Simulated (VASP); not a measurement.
Calculation: PBEsol GGA, VASP's PBE PAW potentials (set 64) (plane waves; VASP 6.6.1).

VASP ran on this input.

### KPOINTS
```
Automatic mesh
0
Gamma
8 8 8
0 0 0
```

**INCAR**
```
GGA = PS
LCHARG = .FALSE.
ALGO = Normal   ! blocked Davidson
NELM = 100   ! most electronic steps
LMAXMIX = 4
LWAVE = .FALSE.
SIGMA = 0.05   ! width (eV)
SYSTEM = InP
PREC = Accurate
LREAL = .FALSE.   ! projection in real space or not
ISMEAR = 0
ENCUT = 480   ! plane-wave cut-off (eV)
ISIF = 2   ! forces and stress, cell fixed
LASPH = .TRUE.   ! aspherical one-centre terms
EDIFF = 1E-7
```

File POSCAR:
```
InP
4.1560550
  0.0000000000   0.7071067846   0.7071067846
  0.7071067846   0.0000000000   0.7071067846
  0.7071067846   0.7071067846   0.0000000000
In P
1 1
Direct
 -0.0170138937  -0.0170138937   0.0170138937
  0.2500000000   0.2500000000   0.2500000000
```

POTCAR, in this order: In_d P (PBE.64 set). Program: vasp_std.

Unless said otherwise, spin-orbit coupling is left out, though it shifts the bands of the heavy elements here.

Task: Predict the energy per atom (σ→0), largest force, band gap (on the k-mesh).

Result: 
The energy per atom (σ→0) is -4.558 eV/atom, the band gap (on the k-mesh) comes out as 0.41 eV and the largest force is 0.01511 Ha/bohr.

OSZICAR:
```
...
DAV:   7    -0.911837133508E+01    0.33259E-01   -0.17726E-01  3401   0.417E+00    0.111E+00
DAV:   8    -0.911554307359E+01    0.28283E-02   -0.16201E-02  3220   0.183E+00    0.372E-01
DAV:   9    -0.911571271574E+01   -0.16964E-03   -0.18413E-03  3216   0.675E-01    0.177E-01
DAV:  10    -0.911572622354E+01   -0.13508E-04   -0.17727E-04  3101   0.115E-01    0.115E-01
DAV:  11    -0.911574890897E+01   -0.22685E-04   -0.33741E-05  2838   0.572E-02    0.175E-02
DAV:  12    -0.911574928284E+01   -0.37387E-06   -0.12905E-05  3290   0.768E-02    0.160E-02
DAV:  13    -0.911574926892E+01    0.13923E-07   -0.94376E-07  3039   0.977E-03
   1 F= -.91157493E+01 E0= -.91157493E+01  d E =-.884167E-11
```

The compound is InP in the zinc blende structure. This cell was strained or had an atom moved on purpose.
